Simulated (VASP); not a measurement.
A convergence study with VASP on SnTe (rock salt): a few settings are varied, all else stays as given below, so the limit is that of these other settings. The cell's lengths are 1 % over those of the tabulated start and one atom is moved, so it is off equilibrium.

```yaml
crystal:
  lattice:
    - [0.00000, 3.19160, 3.19160]
    - [3.19160, 0.00000, 3.19160]
    - [3.19160, 3.19160, 0.00000]
  atoms:
    - { symbol: Sn, position: [0.00000, 0.00000, 0.00000] }
    - { symbol: Te, position: [0.49051, 0.50949, 0.50949] }
```

All values below come from PBEsol GGA, VASP's PBE PAW potentials (set 64) (plane waves; VASP). The last row used: LREAL = Auto, 600 eV cut-off, 6×6×6 Γ-centred mesh, Gaussian smearing of 0.050 eV, potentials Sn_d Te.

Unless said otherwise, spin-orbit coupling is left out, though it shifts the bands of the heavy elements here.

| setting | E (eV/atom) | pressure (GPa) | largest force (eV/Å) | plane waves |
|---|---|---|---|---|
| ENCUT = 300, LREAL = .FALSE., PREC = Normal | … | … | 0.054 | 778 |
| ENCUT = 400, LREAL = .FALSE., PREC = Normal | -4.1623 | -1.90 | 0.053 | 1243 |
| ENCUT = 500, LREAL = .FALSE., PREC = Normal | -4.1623 | -1.89 | 0.053 | 1676 |
| ENCUT = 600, LREAL = .FALSE., PREC = Normal | -4.1625 | -1.87 | 0.053 | 2200 |
| ENCUT = 500, LREAL = .FALSE., PREC = Accurate | -4.1623 | -1.89 | 0.053 | 1676 |
| ENCUT = 600, LREAL = .FALSE., PREC = Accurate | -4.1625 | -1.87 | 0.053 | 2200 |
| ENCUT = 300, LREAL = Auto, PREC = Normal | -4.1616 | -2.03 | 0.050 | 778 |
| ENCUT = 400, LREAL = Auto, PREC = Normal | -4.1627 | -1.84 | 0.054 | 1243 |
| ENCUT = 500, LREAL = Auto, PREC = Normal | -4.1647 | -1.90 | 0.073 | 1676 |
| ENCUT = 600, LREAL = Auto, PREC = Normal | -4.1640 | -1.95 | 0.053 | 2200 |
| ENCUT = 300, LREAL = Auto, PREC = Accurate | -4.1623 | -2.08 | 0.054 | 778 |
| ENCUT = 400, LREAL = Auto, PREC = Accurate | -4.1625 | -1.90 | 0.056 | 1243 |
| ENCUT = 500, LREAL = Auto, PREC = Accurate | -4.1632 | -1.87 | 0.051 | 1676 |
| ENCUT = 600, LREAL = Auto, PREC = Accurate | -4.1641 | -1.82 | 0.045 | 2200 |

**Question.** What belongs in the gaps?

**Answer.** 
- ENCUT = 300, LREAL = .FALSE., PREC = Normal, E (eV/atom): -4.1615
- ENCUT = 300, LREAL = .FALSE., PREC = Normal, pressure (GPa): -2.07

Left out are rungs that failed or repeat a setting and relaxations that didn't move; long series are thinned to 24 rows.

The compound is SnTe in the rock salt structure, which distorts at low temperature. The cell was not relaxed at this level, it is distorted from the ideal structure.
